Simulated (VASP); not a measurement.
Consider the following.

```
CELL_PARAMETERS angstrom
     10.12538     0.00000     0.00000
      0.00000    10.12538     0.00000
      0.00000     0.00000    10.12538
ATOMIC_POSITIONS crystal
  Hf 0.49880 0.99835 0.99890
  Hf 0.74928 0.24716 0.99837
  Hf 0.74942 0.99916 0.24740
  Hf 0.00134 0.00182 0.00247
  Hf 0.25051 0.24803 0.00009
  Hf 0.49953 0.49586 0.00055
  Hf 0.74885 0.74916 0.00190
  Hf 0.25212 0.00054 0.24942
  Hf 0.49149 0.25775 0.25910
  Hf 0.74797 0.49738 0.24939
  Hf 0.50061 0.99885 0.49699
  Hf 0.75075 0.24996 0.49807
  Hf 0.75065 0.00157 0.75099
  Hf 0.99823 0.49718 0.99814
  Hf 0.24891 0.74849 0.99835
  Hf 0.00228 0.25029 0.25173
  Hf 0.25218 0.49591 0.25558
  Hf 0.49826 0.74519 0.25203
  Hf 0.99931 0.99864 0.49786
  Hf 0.25415 0.25596 0.49723
  Hf 0.49828 0.49831 0.49907
  Hf 0.75147 0.75044 0.50012
  Hf 0.24859 0.00008 0.74932
  Hf 0.49939 0.25228 0.74640
  Hf 0.75049 0.50093 0.75004
  Hf 0.99991 0.75001 0.24609
  Hf 0.99793 0.50095 0.49969
  Hf 0.25031 0.75069 0.50008
  Hf 0.00130 0.24696 0.74879
  Hf 0.25177 0.49841 0.75006
  Hf 0.50341 0.74971 0.74946
  Hf 0.99947 0.75105 0.75216
  O  0.64072 0.09943 0.09549
  O  0.86949 0.36281 0.35492
  O  0.87195 0.38586 0.10625
  O  0.13228 0.63799 0.35361
  O  0.87256 0.11260 0.39223
  O  0.13280 0.35967 0.64274
  O  0.12962 0.11718 0.11060
  O  0.37181 0.38489 0.11061
  O  0.63173 0.63603 0.35942
  O  0.61879 0.60955 0.11143
  O  0.87355 0.86265 0.35839
  O  0.87535 0.88486 0.10769
  O  0.12854 0.13551 0.36122
  O  0.37305 0.11624 0.39200
  O  0.63065 0.36661 0.64223
  O  0.62794 0.38702 0.39319
  O  0.87435 0.63523 0.64348
  O  0.87487 0.61429 0.39296
  O  0.12972 0.85907 0.64176
  O  0.62176 0.11931 0.60270
  O  0.87135 0.36293 0.85521
  O  0.87637 0.38455 0.60647
  O  0.13186 0.63533 0.85155
  O  0.87450 0.11266 0.89125
  O  0.12555 0.36922 0.14175
  O  0.11259 0.62569 0.09957
  O  0.37406 0.86840 0.35578
  O  0.37271 0.88369 0.10605
  O  0.62781 0.13587 0.35056
  O  0.11847 0.38392 0.39089
  O  0.37143 0.63640 0.64482
  O  0.38105 0.62548 0.39542
  O  0.62749 0.86779 0.64325
  O  0.62829 0.88629 0.39363
  O  0.86734 0.13779 0.64275
  O  0.11852 0.10926 0.61469
  O  0.37138 0.36035 0.86184
  O  0.37975 0.38710 0.61715
  O  0.62994 0.63746 0.86007
  O  0.62710 0.61732 0.61005
  O  0.87158 0.86469 0.85893
  O  0.87473 0.88579 0.60969
  O  0.12713 0.13482 0.86271
  O  0.37166 0.11102 0.89175
  O  0.62678 0.35669 0.14094
  O  0.62573 0.38698 0.89049
  O  0.86299 0.63777 0.14626
  O  0.87536 0.61510 0.89349
  O  0.12820 0.86916 0.14190
  O  0.12844 0.88648 0.39116
  O  0.36656 0.13831 0.64286
  O  0.13081 0.60879 0.60300
  O  0.37150 0.86180 0.85559
  O  0.37369 0.88788 0.60643
  O  0.62837 0.13871 0.85182
  O  0.12501 0.38359 0.89034
  O  0.36259 0.63755 0.14593
  O  0.37538 0.61149 0.89472
  O  0.62936 0.85676 0.14498
  O  0.62735 0.88614 0.89234
  O  0.87841 0.13508 0.14157
  O  0.12459 0.88454 0.89179
  O  0.37902 0.13469 0.14072
  N  0.36984 0.37207 0.36748
```
Cell charge -1.

Level of theory: PBE GGA, VASP's PBE PAW potentials (set 64) (plane waves; VASP). Run with PREC = Normal, LREAL = Auto, ISYM = 0, NELECT = 512.0, EDIFF = 1E-5, 400 eV cut-off, 1×1×1 Γ-centred mesh, Gaussian smearing of 0.050 eV, potentials Hf O N.

The cell is charged, with a uniform compensating background. The supercell is sampled at Γ alone, which is coarse: total energies, pressure and levels can be off, energies of defects by several tenths of an eV.

Task: The ions are relaxed. Give the cell that the relaxation ends in.

Result: 
```
CELL_PARAMETERS angstrom
     10.12538     0.00000     0.00000
      0.00000    10.12538     0.00000
      0.00000     0.00000    10.12538
ATOMIC_POSITIONS crystal
  Hf 0.50124 0.99902 0.99986
  Hf 0.75144 0.24856 0.00110
  Hf 0.74868 0.00221 0.25021
  Hf 0.00035 0.00091 0.00100
  Hf 0.25036 0.25131 0.99918
  Hf 0.50000 0.49991 0.99992
  Hf 0.75057 0.75070 0.00235
  Hf 0.25152 0.00185 0.25005
  Hf 0.49415 0.25558 0.25355
  Hf 0.74906 0.49953 0.24990
  Hf 0.49992 0.00007 0.49995
  Hf 0.74878 0.25020 0.49808
  Hf 0.75031 0.99870 0.74802
  Hf 0.99921 0.50240 0.00004
  Hf 0.24817 0.75128 0.99934
  Hf 0.00205 0.25157 0.25024
  Hf 0.25552 0.49432 0.25381
  Hf 0.49795 0.74905 0.24945
  Hf 0.00064 0.00026 0.49839
  Hf 0.25542 0.25548 0.49940
  Hf 0.49433 0.49513 0.49934
  Hf 0.74832 0.74871 0.49740
  Hf 0.24981 0.00178 0.74831
  Hf 0.50034 0.24991 0.75324
  Hf 0.74882 0.49895 0.74874
  Hf 0.00312 0.74870 0.25085
  Hf 0.00000 0.49990 0.49999
  Hf 0.25037 0.74942 0.50024
  Hf 0.99996 0.24978 0.74771
  Hf 0.24946 0.50008 0.75297
  Hf 0.49983 0.74844 0.74904
  Hf 0.99820 0.75081 0.74776
  O  0.63125 0.11807 0.10001
  O  0.87446 0.37398 0.35065
  O  0.87446 0.37716 0.10128
  O  0.12821 0.62198 0.35303
  O  0.87145 0.12286 0.39763
  O  0.12566 0.37568 0.64785
  O  0.12682 0.12621 0.10139
  O  0.37490 0.37526 0.10419
  O  0.63027 0.63182 0.34991
  O  0.62452 0.62290 0.10129
  O  0.87549 0.87440 0.34991
  O  0.87411 0.87761 0.10132
  O  0.11977 0.12000 0.35033
  O  0.36895 0.11814 0.39839
  O  0.62521 0.37104 0.64752
  O  0.63180 0.38309 0.39844
  O  0.87490 0.62343 0.64742
  O  0.87785 0.62498 0.39759
  O  0.12553 0.87436 0.64761
  O  0.62803 0.12182 0.60219
  O  0.87479 0.37372 0.85093
  O  0.87522 0.37365 0.60136
  O  0.12315 0.62752 0.85182
  O  0.87584 0.12431 0.89656
  O  0.12556 0.37664 0.14715
  O  0.11967 0.63060 0.10053
  O  0.37539 0.87498 0.35105
  O  0.37475 0.87496 0.10132
  O  0.62235 0.12994 0.35250
  O  0.11851 0.36919 0.39845
  O  0.37290 0.62506 0.64777
  O  0.38102 0.63132 0.39825
  O  0.62539 0.87231 0.64724
  O  0.62734 0.88018 0.39763
  O  0.87710 0.12309 0.64714
  O  0.12693 0.12361 0.60108
  O  0.37468 0.37392 0.85693
  O  0.37484 0.37570 0.61394
  O  0.62095 0.62068 0.85152
  O  0.62555 0.62305 0.60130
  O  0.87417 0.87369 0.85227
  O  0.87535 0.87348 0.60115
  O  0.12711 0.12881 0.85155
  O  0.37529 0.12414 0.89799
  O  0.62511 0.37234 0.14768
  O  0.62454 0.37248 0.89829
  O  0.87308 0.62770 0.14805
  O  0.87152 0.62367 0.89691
  O  0.12469 0.87708 0.14770
  O  0.12474 0.87179 0.39774
  O  0.37804 0.12566 0.64767
  O  0.12456 0.62486 0.60248
  O  0.37416 0.87383 0.85059
  O  0.37507 0.87539 0.60171
  O  0.62531 0.12243 0.85177
  O  0.12576 0.37834 0.89804
  O  0.37328 0.62468 0.14720
  O  0.37222 0.62351 0.89822
  O  0.62558 0.87230 0.14806
  O  0.62398 0.87187 0.89696
  O  0.87680 0.12687 0.14773
  O  0.12523 0.87841 0.89679
  O  0.37729 0.12551 0.14711
  N  0.37484 0.37467 0.36286
```
Cell charge -1.

Task: How much energy does the relaxation gain?

Result: The energy (σ→0) changes by -3.8 meV/atom, in 72 ionic steps.

The cell is a supercell with a defect, built from HfO2 (fluorite, the high-temperature cubic form, which is unstable at 0 K; the monoclinic form is the stable one): N_O, charge -1. The relaxed cell is no longer fluorite: neighbouring columns of oxygen have shifted up and down along z, as in the tetragonal form, with the cell held cubic. The starting cell already has part of this shift, so the energy gained includes only the rest of the host's distortion, along with the relaxation around the nitrogen. It isn't the full gain from ideal fluorite. The run is not spin-polarised, so no state with unpaired spins was tried.
